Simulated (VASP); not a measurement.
Consider the following.

```xyz
8
Lattice="5.3086 0.0000 0.0000 0.0000 5.3086 0.0000 0.0000 0.0000 5.3086" Properties=species:S:1:pos:R:3 pbc="T T T"
V      0.0000     0.0000     0.0000
Cu     2.6543     0.0000     0.0000
Cu     0.0000     0.0000     2.6543
Cu     0.0000     2.6543     0.0000
S      1.2719     1.2719     1.2719
S      1.2719     4.0367     4.0367
S      4.0367     1.2719     4.0367
S      4.0367     4.0367     1.2719
```

Method: PBEsol GGA, VASP's PBE PAW potentials (set 64) (plane waves; VASP). Run with 400 eV cut-off, 8×8×8 Γ-centred mesh, Gaussian smearing of 0.010 eV, potentials V_sv Cu S.

Problem. Give the direction-averaged independent-particle dielectric function (no local fields, no excitons; a broadening of 0.1 eV leaves a tail below the gap, and fine structure carries the noise of the k-mesh).

Solution. 
| ħω (eV) | ε₁ | ε₂ |
|---|---|---|
| 0.00 | 9.39 | 0.00 |
| 0.30 | 9.47 | 0.00 |
| 0.60 | 9.72 | 0.00 |
| 1.00 | 10.46 | 0.00 |
| 1.30 | 11.58 | 0.00 |
| 1.70 | 14.78 | 2.63 |
| 2.00 | 11.03 | 8.43 |
| 2.40 | 9.19 | 12.19 |
| 2.70 | 5.95 | 5.17 |
| 3.00 | 7.44 | 6.22 |
| 3.40 | 3.21 | 11.39 |
| 3.70 | 2.21 | 5.78 |
| 4.10 | 2.01 | 5.51 |
| 4.40 | 3.34 | 2.56 |
| 4.80 | 4.37 | 2.92 |
| 5.10 | 4.79 | 5.27 |
| 5.40 | 4.80 | 4.17 |
| 5.80 | 2.67 | 9.03 |
| 6.10 | 1.90 | 5.37 |
| 6.50 | 1.89 | 7.10 |
| 6.80 | 1.36 | 4.92 |
| 7.20 | 1.38 | 5.71 |
| 7.50 | 1.39 | 4.39 |
| 7.90 | 1.71 | 4.31 |
| 8.20 | 2.19 | 4.52 |
| 8.50 | 1.92 | 4.63 |
| 8.90 | 0.61 | 6.70 |
| 9.20 | -0.46 | 5.25 |
| 9.60 | -0.77 | 4.41 |
| 9.90 | -0.79 | 4.88 |
| 10.30 | -1.34 | 4.07 |
| 10.60 | -1.23 | 2.95 |
| 10.90 | -0.89 | 3.31 |
| 11.30 | -1.08 | 2.99 |
| 11.60 | -1.11 | 2.51 |
| 12.00 | -0.96 | 2.05 |
| 12.30 | -1.04 | 2.58 |
| 12.70 | -0.99 | 1.97 |
| 13.00 | -0.87 | 1.51 |
| 13.40 | -0.88 | 1.65 |
ε₂ peaks at 1.9 eV (height 13.0), 2.5 eV (height 14.1), 3.1 eV (height 11.9), 5.7 eV (height 9.2), 9.0 eV (height 7.6); ε₁(0) averages 9.39, so the electronic refractive index below the gap tends to √9.39 = 3.06.

The compound is VCu3S4 in the sg215 structure. It was relaxed first. The run is not spin-polarised, so no magnetic state was tried.
